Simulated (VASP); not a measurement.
OSZICAR of a VASP run on WS2 (atoms displaced from the space group 194 structure):

File OSZICAR:
```
       N       E                     dE             d eps       ncg     rms          rms(c)
DAV:   1     0.408013004596E+03    0.40801E+03   -0.22271E+04  4784   0.112E+03
DAV:   2    -0.246055618725E+02   -0.43262E+03   -0.42345E+03  5141   0.359E+02
DAV:   3    -0.484948424483E+02   -0.23889E+02   -0.23666E+02  5320   0.830E+01
DAV:   4    -0.490804470258E+02   -0.58560E+00   -0.58407E+00  5249   0.137E+01
DAV:   5    -0.490975363920E+02   -0.17089E-01   -0.17082E-01  5314   0.223E+00    0.412E+01
DAV:   6    -0.467007522137E+02    0.23968E+01   -0.13041E+01  4825   0.214E+01    0.182E+01
DAV:   7    -0.464814021124E+02    0.21935E+00   -0.28965E+00  4830   0.823E+00    0.682E+00
DAV:   8    -0.464003221891E+02    0.81080E-01   -0.43198E-01  5451   0.401E+00    0.196E+00
DAV:   9    -0.464011429125E+02   -0.82072E-03   -0.51104E-02  5572   0.114E+00    0.951E-01
DAV:  10    -0.463993171216E+02    0.18258E-02   -0.18668E-02  5397   0.842E-01    0.197E-01
DAV:  11    -0.463994345846E+02   -0.11746E-03   -0.15144E-03  5240   0.238E-01    0.942E-02
DAV:  12    -0.463994575573E+02   -0.22973E-04   -0.20974E-04  5398   0.943E-02    0.246E-02
DAV:  13    -0.463994891912E+02   -0.31634E-04   -0.34421E-05  5063   0.349E-02    0.106E-02
DAV:  14    -0.463994942108E+02   -0.50196E-05   -0.60493E-06  4603   0.128E-02    0.841E-03
DAV:  15    -0.463994955208E+02   -0.13101E-05   -0.17447E-06  4082   0.664E-03    0.218E-03
DAV:  16    -0.463994957135E+02   -0.19269E-06   -0.33765E-07  3494   0.309E-03
   1 F= -.46399496E+02 E0= -.46399496E+02  d E =-.547285E-17
```

Q: Which electronic solver shows in the log?

A: It is blocked Davidson (ALGO = Normal, or the opening steps of other solvers). The INCAR had ALGO = Normal.

Q: Can the final energy be trusted as converged?

A: The calculation finished and met its thresholds. It stopped with EDIFF = 1E-6, NELM = 100 (PBE GGA, plane waves, VASP's PBE PAW potentials (set 64)).

The structure comes from a computed database's WS2 entry; how it stands against other phases isn't given here. The cell was not relaxed at this level.
